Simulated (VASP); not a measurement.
# KReF3 (Pm-3m) in VASP: single point with PBEsol

Aim: the single point of KReF3 with PBEsol.

Program: VASP 6.6.1. These are calculated values, not measurements. Logs are shortened: lines on timing, memory, paths and dates and some standing lists are left out, and cuts for length are marked.

### Step 1. Starting point

The structure is cubic, space group Pm-3m (No. 221). Conventional cell: a = 4.185 Å, b = 4.185 Å, c = 4.185 Å, α = 90.00°, β = 90.00°, γ = 90.00°. Around K (site symmetry m-3m) lie 12 F at 2.96 Å. Around Re (site symmetry m-3m) lie 6 F at 2.09 Å. F (site symmetry 4/mmm) is surrounded by 2 Re at 2.09 Å.

The cell was built by a generator and needn't be a form met in nature.

### Step 2. Single point, PBEsol

The input, INCAR:

```
ALGO = Normal ; EDIFF = 1E-6
ENCUT = 520 ; GGA = PS
ISIF = 2 ; ISMEAR = 0
LASPH = T ; LCHARG = T
LELF = T ; LREAL = F
LVHAR = T ; LWAVE = F
NBANDS = 26 ; NELM = 100
PREC = Accurate ; SIGMA = 0.08
```

The input, KPOINTS:

```
k-points
0
Gamma
  6 6 6
```

The input, POSCAR:

```
KReF3
1.0
   -4.1845839300      0.0000000000      0.0000000000
    0.0000000000      0.0000000000     -4.1845839300
    0.0000000000     -4.1845839300      0.0000000000
K Re F
1 1 3
Direct
    0.0000000000      0.0000000000      0.0000000000
    0.5000000000      0.5000000000      0.5000000000
    0.5000000000      0.5000000000      0.0000000000
    0.5000000000      0.0000000000      0.5000000000
    0.0000000000      0.5000000000      0.5000000000
```

Potentials or basis: VASP PAW PBE potentials, release 64 (K_sv, Re, F).

Launch:

```console
$ cat potpaw_PBE.64/K_sv/POTCAR potpaw_PBE.64/Re/POTCAR potpaw_PBE.64/F/POTCAR > POTCAR
$ mpirun -np 1 vasp_std > vasp.out
```

OUTCAR:

```text
EDIFF = 1E-6
   ENCUT = 520
   GGA = PS
   ISIF = 2
   ISMEAR = 0
   LASPH = T
   LREAL = F
   NELM = 100
   PREC = Accurate

 ion  position               nearest neighbor table
   1  0.000  0.000  0.000-   2 3.62   2 3.62   2 3.62   2 3.62   2 3.62   2 3.62   2 3.62   2 3.62

   2  0.500  0.500  0.500-   3 2.09   4 2.09   5 2.09   3 2.09   4 2.09   5 2.09   1 3.62   1 3.62
                             1 3.62   1 3.62   1 3.62   1 3.62   1 3.62   1 3.62
   3  0.500  0.500  0.000-   2 2.09   2 2.09
   4  0.500  0.000  0.500-   2 2.09   2 2.09
   5  0.000  0.500  0.500-   2 2.09   2 2.09

  LATTYP: Found a simple cubic cell.
 ALAT       =     4.1845839300

  Lattice vectors:

 A1 = (  -4.1845839300,   0.0000000000,   0.0000000000)
 A2 = (   0.0000000000,   0.0000000000,  -4.1845839300)
 A3 = (   0.0000000000,  -4.1845839300,   0.0000000000)

Analysis of symmetry for initial positions (statically):
=====================================================================
 Subroutine PRICEL returns:
 Original cell was already a primitive cell.

 Routine SETGRP: Setting up the symmetry group for a
 simple cubic supercell.

 Subroutine GETGRP returns: Found 48 space group operations
 (whereof 48 operations were pure point group operations)
 out of a pool of 48 trial point group operations.

The static configuration has the point symmetry O_h .

Analysis of symmetry for dynamics (positions and initial velocities):
=====================================================================
 Subroutine PRICEL returns:
 Original cell was already a primitive cell.

 Routine SETGRP: Setting up the symmetry group for a
 simple cubic supercell.

 Subroutine GETGRP returns: Found 48 space group operations
 (whereof 48 operations were pure point group operations)
 out of a pool of 48 trial point group operations.

The dynamic configuration has the point symmetry O_h .

 Subroutine INISYM returns: Found 48 space group operations
 (whereof 48 operations are pure point group operations),
 and found     1 'primitive' translations

----------------------------------------------------------------------------------------

                                     Primitive cell

  volume of cell :      73.2752

  direct lattice vectors                    reciprocal lattice vectors
    -4.184583930  0.000000000  0.000000000    -0.238972385  0.000000000  0.000000000
     0.000000000  0.000000000 -4.184583930     0.000000000  0.000000000 -0.238972385
     0.000000000 -4.184583930  0.000000000     0.000000000 -0.238972385  0.000000000

  length of vectors
     4.184583930  4.184583930  4.184583930     0.238972385  0.238972385  0.238972385

  position of ions in fractional coordinates (direct lattice)
     0.000000000  0.000000000  0.000000000
     0.500000000  0.500000000  0.500000000
     0.500000000  0.500000000  0.000000000
     0.500000000  0.000000000  0.500000000
     0.000000000  0.500000000  0.500000000

  ion indices of the primitive-cell ions
   primitive index   ion index
                 1           1
                 2           2
                 3           3
                 4           4
                 5           5

----------------------------------------------------------------------------------------

 KPOINTS: k-points

Automatic generation of k-mesh.
 Grid dimensions read from file:
 generate k-points for:    6    6    6

 Generating k-lattice:

  Cartesian coordinates                     Fractional coordinates (reciprocal lattice)
    -0.039828731  0.000000000  0.000000000     0.166666667  0.000000000  0.000000000
     0.000000000  0.000000000 -0.039828731     0.000000000  0.166666667  0.000000000
     0.000000000 -0.039828731  0.000000000     0.000000000  0.000000000  0.166666667

  Length of vectors
     0.039828731  0.039828731  0.039828731

  Shift w.r.t. Gamma in fractional coordinates (k-lattice)
     0.000000000  0.000000000  0.000000000

 Subroutine IBZKPT returns following result:
 ===========================================

 Found     20 irreducible k-points:

 Following reciprocal coordinates:
            Coordinates               Weight
  0.000000  0.000000  0.000000      1.000000
  0.166667  0.000000  0.000000      6.000000
  0.333333  0.000000  0.000000      6.000000
  0.500000  0.000000  0.000000      3.000000
  0.166667  0.166667  0.000000     12.000000
  0.333333  0.166667  0.000000     24.000000
[... 12 lines left out ...]
  0.500000  0.500000  0.333333      6.000000
  0.500000  0.500000  0.500000      1.000000
   k-points           NKPTS =     20   k-points in BZ     NKDIM =     20   number of bands    NBANDS=     26
   number of dos      NEDOS =    301   number of ions     NIONS =      5
   total plane-waves  NPLWV =  32768
   dimension x,y,z NGX =    32 NGY =   32 NGZ =   32
   dimension x,y,z NGXF=    64 NGYF=   64 NGZF=   64
   ions per type =               1   1   3
   NGX,Y,Z   is equivalent  to a cutoff of  12.71, 12.71, 12.71 a.u.
   NGXF,Y,Z  is equivalent  to a cutoff of  25.43, 25.43, 25.43 a.u.
 SYSTEM =  unknown system
   PREC   = accura    normal or accurate (medium, high low for compatibility)
   ISTART =      0    job   : 0-new  1-cont  2-samecut
   ICHARG =      2    charge: 1-file 2-atom 10-const
   ISPIN  =      1    spin polarized calculation?
   LNONCOLLINEAR =      F non collinear calculations
   LSORBIT =      F    spin-orbit coupling
   LASPH  =      T    aspherical Exc in radial PAW
   ENCUT  =  520.0 eV  38.22 Ry    6.18 a.u.   7.78  7.78  7.78*2*pi/ulx,y,z
   NELM   =    100;   NELMIN=  2; NELMDL= -5     # of ELM steps
   EDIFF  = 0.1E-05   stopping-criterion for ELM
   LREAL  =      F    real-space projection
   EDIFFG = 0.1E-04   stopping-criterion for IOM
   NSW    =      0    number of steps for IOM
   IBRION =     -1    ionic relax: 0-MD 1-quasi-New 2-CG
   NFREE  =      0    steps in history (QN), initial steepest desc. (CG)
   ISIF   =      2    stress and relaxation
   ISYM   =      2    0-nonsym 1-usesym 2-fastsym
   POTIM  = 0.5000    time-step for ionic-motion
   TEBEG  =    0.0;   TEEND  =   0.0 temperature during run
   PSTRESS=    0.0 pullay stress
   NELECT =      37.0000    total number of electrons
   NUPDOWN=      -1.0000    fix difference up-down
   EMIN   =  10.00;   EMAX   =-10.00  energy-range for DOS
   EFERMI =   0.00;   METHOD = LEGACY
   ISMEAR =     0;   SIGMA  =   0.08  broadening in eV -4-tet -1-fermi 0-gaus
   EFERMI_NEDOS =   21; number of points for ismear=-14 and -15
   IALGO  =     38    algorithm
   IMIX   =      4    mixing-type and parameters
     AMIX     =   0.40;   BMIX     =  1.00
     AMIX_MAG =   1.60;   BMIX_MAG =  1.00
  volume/ion in A,a.u.               =      14.66        98.90
  Fermi-wavevector in a.u.,A,eV,Ry     =   1.303636  2.463515 23.122662  1.699468
  Thomas-Fermi vector in A             =   2.434625
   LORBIT       =      0    0 simple, 1 ext, 2 COOP (PROOUT), +10 PAW based schemes
   GGA     = PS    functional components
   LHFCALC =     F    Hartree Fock is set to
   AEXX    =    0.0000 exact exchange contribution
   IVDW    =     0    specifies the selected vdW correction
   LEPSILON=     F    determine dielectric tensor
   LRPA    =     F    only Hartree local field effects (RPA)
 non-spin polarized calculation
 Gauss-broadening in eV      SIGMA  =   0.08
  energy-cutoff  :      520.00
  volume of cell :       73.28
 maximum number of plane-waves:      2008
 NGX is ok and might be reduce to    32
   NGX = 15   NGY = 15   NGZ = 15

 number of electron      36.9999977 magnetization

 Free energy of the ion-electron system (eV)
  ---------------------------------------------------
  ext. energy  EPLUGINS =         0.00000000
  ---------------------------------------------------
  free energy    TOTEN  =       -26.65281222 eV

  energy without entropy =      -26.63860459  energy(sigma->0) =      -26.64570840

 E-fermi :   4.3781     XC(G=0): -10.1436

 val. band max:        4.3722307020   @ k =   0.3333   0.3333   0.3333
 cond. band min:       4.5630378691   @ k =   0.5000   0.3333   0.3333
 fundamental gap:      0.1908071671
 Fermi energy:         4.3781184917

 k-point     1 :       0.0000    0.0000    0.0000
  band No.  band energies     occupation
      1     -27.4372      2.00000
      2     -22.2849      2.00000
      3     -21.9494      2.00000
      4     -21.9493      2.00000
      5     -10.9899      2.00000
      6     -10.9899      2.00000
[... 18 lines left out ...]
     25      10.9086      0.00000
     26      10.9351      0.00000

 k-point     2 :       0.1667    0.0000    0.0000
  band No.  band energies     occupation
      1     -27.4335      2.00000
      2     -22.2533      2.00000
      3     -21.9489      2.00000
      4     -21.9222      2.00000
      5     -10.9942      2.00000
      6     -10.9830      2.00000
[... 18 lines left out ...]
     25      10.7160      0.00000
     26      10.8363      0.00000

 k-point     3 :       0.3333    0.0000    0.0000
  band No.  band energies     occupation
      1     -27.4260      2.00000
      2     -22.2108      2.00000
      3     -21.9468      2.00000
      4     -21.8422      2.00000
      5     -11.0025      2.00000
      6     -10.9692      2.00000
[... 18 lines left out ...]
     25      10.3756      0.00000
     26      10.4952      0.00000

 k-point     4 :       0.5000    0.0000    0.0000
  band No.  band energies     occupation
      1     -27.4222      2.00000
      2     -22.1988      2.00000
      3     -21.9455      2.00000
      4     -21.7916      2.00000
      5     -11.0065      2.00000
      6     -10.9623      2.00000
[... 18 lines left out ...]
     25      10.1977      0.00000
     26      10.2447      0.00000

 k-point     5 :       0.1667    0.1667    0.0000
  band No.  band energies     occupation
      1     -27.4300      2.00000
      2     -22.2174      2.00000
      3     -21.9320      2.00000
      4     -21.9134      2.00000
      5     -11.0054      2.00000
      6     -10.9785      2.00000
[... 18 lines left out ...]
     25      10.2852      0.00000
     26      10.5812      0.00000

 k-point     6 :       0.3333    0.1667    0.0000
  band No.  band energies     occupation
      1     -27.4231      2.00000
      2     -22.1675      2.00000
      3     -21.9244      2.00000
      4     -21.8433      2.00000
      5     -11.0159      2.00000
      6     -10.9812      2.00000
[... 311 lines left out ...]
 k-point    17 :       0.3333    0.3333    0.3333
  band No.  band energies     occupation
      1     -27.4108      2.00000
      2     -21.9286      2.00000
      3     -21.8317      2.00000
      4     -21.8317      2.00000
      5     -11.0712      2.00000
      6     -11.0712      2.00000
[... 18 lines left out ...]
     25      10.4457      0.00000
     26      10.5309      0.00000

 k-point    18 :       0.5000    0.3333    0.3333
  band No.  band energies     occupation
      1     -27.4085      2.00000
      2     -21.8965      2.00000
      3     -21.8299      2.00000
      4     -21.7938      2.00000
      5     -11.0896      2.00000
      6     -11.0826      2.00000
[... 18 lines left out ...]
     25      10.5102      0.00000
     26      10.6705      0.00000

 k-point    19 :       0.5000    0.5000    0.3333
  band No.  band energies     occupation
      1     -27.4065      2.00000
      2     -21.8608      2.00000
      3     -21.7924      2.00000
      4     -21.7924      2.00000
      5     -11.1056      2.00000
      6     -11.1056      2.00000
[... 18 lines left out ...]
     25      10.3822      0.00000
     26      11.2505      0.00000

 k-point    20 :       0.5000    0.5000    0.5000
  band No.  band energies     occupation
      1     -27.4046      2.00000
      2     -21.7895      2.00000
      3     -21.7895      2.00000
      4     -21.7895      2.00000
      5     -11.1230      2.00000
      6     -11.1230      2.00000
[... 18 lines left out ...]
     25      10.5851      0.00000
     26      11.2863      0.00000

------------------------ aborting loop because EDIFF is reached ----------------------------------------

  FORCE on cell =-STRESS in cart. coord.  units (eV):
  Direction    XX          YY          ZZ          XY          YZ          ZX
  --------------------------------------------------------------------------------------
  -------------------------------------------------------------------------------------
  Total        0.3083303      0.3083303      0.3083303     -0.0000000      0.0000000      0.0000000
  in kB        6.7417086      6.7417086      6.7417086     -0.0000000      0.0000000      0.0000000
  external PRESSURE =       6.7417086 kB  Pullay stress =       0.0000000 kB

 VOLUME and BASIS-vectors are now :
 -----------------------------------------------------------------------------
  energy-cutoff  :      520.00
  volume of cell :       73.28
      direct lattice vectors                 reciprocal lattice vectors
    -4.184583930  0.000000000  0.000000000    -0.238972385  0.000000000  0.000000000
     0.000000000  0.000000000 -4.184583930     0.000000000  0.000000000 -0.238972385
     0.000000000 -4.184583930  0.000000000     0.000000000 -0.238972385  0.000000000

 POSITION                                       TOTAL-FORCE (eV/Angst)
 -----------------------------------------------------------------------------------
      0.00000      0.00000      0.00000         0.000000      0.000000      0.000000
     -2.09229     -2.09229     -2.09229         0.000000      0.000000      0.000000
     -2.09229      0.00000     -2.09229         0.000000      0.000000      0.000000
     -2.09229     -2.09229      0.00000         0.000000      0.000000      0.000000
      0.00000     -2.09229     -2.09229         0.000000      0.000000      0.000000
 -----------------------------------------------------------------------------------
    total drift:                               -0.000000      0.000000      0.000000

  FREE ENERGIE OF THE ION-ELECTRON SYSTEM (eV)
  ---------------------------------------------------
  free  energy   TOTEN  =       -26.6528122156 eV

  energy  without entropy=      -26.6386045910  energy(sigma->0) =      -26.64570840
```

Wall time 39 s (1 thread of Intel Xeon Platinum 8488C (Sapphire Rapids), shared host); peak memory 0.19 GiB.

Results:

```
Free energy            : -26.6528 eV
Pressure               : 0.7 GPa
Band gap on the k mesh : none (metal or under the smearing width)
```

Caveat: the PAW data sets were made with another functional, which shifts forces and pressure a little; an odd number of electrons without spin polarisation forces a metal; a magnetic or distorted state may lie lower. The run has no spin-orbit coupling, so splittings on Re are missing.
